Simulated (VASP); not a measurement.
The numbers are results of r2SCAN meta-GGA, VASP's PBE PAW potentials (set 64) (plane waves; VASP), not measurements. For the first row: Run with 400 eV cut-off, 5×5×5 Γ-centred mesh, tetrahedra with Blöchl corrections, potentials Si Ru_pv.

```tsv
system	energy (eV/atom)
RuSi (B20)	-17.7539
Si (diamond)	-8.7749
Ru (hcp)	-25.4270
```

The references are the elements' solids at the same level; no temperature or zero-point terms are added.

Q: What is the formation energy per atom of RuSi?

A: The references average (4×(-8.7749) + 4×(-25.4270))/8 = -17.1010 eV, so the formation energy is -17.7539 − (-17.1010) = -0.653 eV/atom.
